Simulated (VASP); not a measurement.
All values below come from PBE GGA, VASP's PBE PAW potentials (set 64) (plane waves; VASP).

VASP input:

INCAR:
```
SYSTEM  =  WC
PREC  =  Accurate; ENCUT  =  400; LREAL  =  .FALSE.
LASPH  =  .TRUE.
EDIFF  =  1E-6; NELM  =  100; ALGO  =  Normal
LMAXMIX  =  6
ISMEAR  =  -1; SIGMA  =  0.1
GGA  =  PE
ISIF  =  2
LWAVE  =  .FALSE.; LCHARG  =  .FALSE.
```

### KPOINTS
```
Automatic mesh
0
Gamma
2 2 2
0 0 0
```

### POSCAR
```
WC
1
    2.9165900000     0.0000000000     0.0000000000
   -1.4582950000     2.5258410000     0.0000000000
    0.0000000000     0.0000000000     2.8394400000
W C
1 1
Direct
 -0.0056690000  -0.0046750000   0.0046430000
  0.6723360000   0.3380080000   0.4953570000
```

POTCAR, in this order: W_sv C (PBE.64 set). Program: vasp_std.

The resulting files:

### OUTCAR
```
 ion  position               nearest neighbor table
   1  0.994  0.995  0.005-   2 2.17   2 2.18   2 2.20   2 2.21   2 2.22   2 2.24
   2  0.672  0.338  0.495-   1 2.17   1 2.18   1 2.20   1 2.21   1 2.22   1 2.24
  LATTYP: Found a hexagonal cell.
 ALAT       =     2.9165900000
 C/A-ratio  =     0.9735478761
 Subroutine PRICEL returns:
 Original cell was already a primitive cell.
 Subroutine GETGRP returns: Found  1 space group operations
The static configuration has the point symmetry C_1 .
The dynamic configuration has the point symmetry C_1 .
 Subroutine INISYM returns: Found  1 space group operations
 Subroutine IBZKPT returns following result:
 Found      8 irreducible k-points:

 Following reciprocal coordinates:
            Coordinates               Weight
  0.000000  0.000000  0.000000      1.000000
  0.500000  0.000000  0.000000      1.000000
  0.000000  0.500000  0.000000      1.000000
  0.500000  0.500000  0.000000      1.000000
  0.000000  0.000000  0.500000      1.000000
  0.500000  0.000000  0.500000      1.000000
  0.000000  0.500000  0.500000      1.000000
  0.500000  0.500000  0.500000      1.000000
...
```

File OSZICAR:
```
       N       E                     dE             d eps       ncg     rms          rms(c)
DAV:   1     0.959113543840E+02    0.95911E+02   -0.85668E+03   208   0.129E+03
DAV:   2    -0.218761701339E+02   -0.11779E+03   -0.11360E+03   223   0.334E+02
DAV:   3    -0.254130143049E+02   -0.35368E+01   -0.35163E+01   263   0.554E+01
DAV:   4    -0.254489144122E+02   -0.35900E-01   -0.35815E-01   223   0.566E+00
DAV:   5    -0.254492055946E+02   -0.29118E-03   -0.29118E-03   248   0.518E-01    0.336E+01
DAV:   6    -0.217003083977E+02    0.37489E+01   -0.12107E+01   248   0.345E+01    0.836E+00
DAV:   7    -0.216257637164E+02    0.74545E-01   -0.47049E-01   238   0.585E+00    0.619E+00
DAV:   8    -0.215958023898E+02    0.29961E-01   -0.58725E-02   238   0.289E+00    0.390E-01
DAV:   9    -0.215938685627E+02    0.19338E-02   -0.68098E-03   228   0.851E-01    0.158E-01
DAV:  10    -0.215938310892E+02    0.37474E-04   -0.56623E-04   258   0.228E-01    0.119E-01
DAV:  11    -0.215938197511E+02    0.11338E-04   -0.51525E-05   208   0.667E-02    0.178E-02
DAV:  12    -0.215938170187E+02    0.27325E-05   -0.47124E-06   268   0.194E-02    0.375E-03
DAV:  13    -0.215938168111E+02    0.20759E-06   -0.25429E-07   109   0.539E-03
   1 F= -.21593817E+02 E0= -.21568112E+02  d E =-.514103E-01
```

OUTCAR:
```
------------------------ aborting loop because EDIFF is reached ----------------------------------------
  FORCE on cell =-STRESS in cart. coord.  units (eV):
  Direction    XX          YY          ZZ          XY          YZ          ZX
  --------------------------------------------------------------------------------------
  Total        1.4288562      2.3239335     -1.0150493     -0.4714675     -0.0366121     -0.0253541
  in kB      109.4422501    178.0000751    -77.7470011    -36.1117289     -2.8042815     -1.9419832
  external PRESSURE =      69.8984414 kB  Pullay stress =       0.0000000 kB
  volume of cell :       20.92
      direct lattice vectors                 reciprocal lattice vectors
     2.916590000  0.000000000  0.000000000     0.342866155  0.197953870  0.000000000
    -1.458295000  2.525841000  0.000000000     0.000000000  0.395907739  0.000000000
     0.000000000  0.000000000  2.839440000     0.000000000  0.000000000  0.352182120
 POSITION                                       TOTAL-FORCE (eV/Angst)
 -----------------------------------------------------------------------------------
      1.44858      2.51403      0.01318         0.282295      0.417043     -0.048001
      1.46801      0.85375      1.40654        -0.282295     -0.417043      0.048001
 -----------------------------------------------------------------------------------
    total drift:                               -0.000098     -0.000119      0.000099
  FREE ENERGIE OF THE ION-ELECTRON SYSTEM (eV)
  ---------------------------------------------------
  free  energy   TOTEN  =       -21.5938168111 eV

  energy  without entropy=      -21.5424064673  energy(sigma->0) =      -21.56811164
```
(Selected blocks of OUTCAR.)

OUTCAR:
```
 val. band max:       11.3690610306   @ k =   0.0000   0.0000   0.0000

 cond. band min:      13.1026276502   @ k =   0.5000   0.0000   0.0000


 Fermi energy:        11.4088105218

 k-point     1 :       0.0000    0.0000    0.0000
  band No.  band energies     occupation
      1     -63.3342      2.00000
      2     -27.3994      2.00000
      3     -27.1371      2.00000
      4     -27.1321      2.00000
      5      -3.2621      2.00000
      6       6.5078      2.00000
      7       7.6747      2.00000
      8       7.7493      2.00000
      9      11.3691      1.19617
     10      13.9323      0.00000
     11      14.0092      0.00000
     12      16.5545      0.00000
     13      16.8516      0.00000

 k-point     2 :       0.5000    0.0000    0.0000
  band No.  band energies     occupation
      1     -63.2796      2.00000
      2     -27.9035      2.00000
      3     -27.3187      2.00000
      4     -27.2969      2.00000
      5       0.0079      2.00000
      6       4.1498      2.00000
      7       7.2764      2.00000
      8       7.6092      2.00000
      9      10.6991      1.99835
     10      13.1026      0.00000
     11      15.3674      0.00000
     12      15.7420      0.00000
     13      17.6345      0.00000

 k-point     3 :       0.0000    0.5000    0.0000
  band No.  band energies     occupation
      1     -63.2795      2.00000
      2     -27.9120      2.00000
      3     -27.3153      2.00000
      4     -27.2953      2.00000
      5       0.1622      2.00000
      6       3.9700      2.00000
      7       7.2769      2.00000
      8       7.4388      2.00000
      9      10.7721      1.99657
     10      13.1487      0.00000
     11      15.2937      0.00000
     12      15.6710      0.00000
     13      18.0635      0.00000

 k-point     4 :       0.5000    0.5000    0.0000
  band No.  band energies     occupation
      1     -63.2795      2.00000
      2     -27.9091      2.00000
      3     -27.3164      2.00000
...
```

At this cut-off the stress carries a Pulay error, which pulls relaxed volumes low.  Unless said otherwise, spin-orbit coupling is left out, though it shifts the bands of the heavy elements here.

The structure comes from a computed database's WC entry; how it stands against other phases isn't given here. The cell was not relaxed at this level, atoms are displaced from their ideal sites. The k-mesh is coarse (spacing up to 1.24 per Å, 2π included), so the energy, forces and stress may not be converged in it. The gap between the printed valence and conduction band edges is an artefact of this mesh: WC is a metal, and the highest filled band is already partly occupied here. The run is one of a series of settings (KPOINTS 2×2×2 Γ-centred mesh against the base run), some of them coarse on purpose.
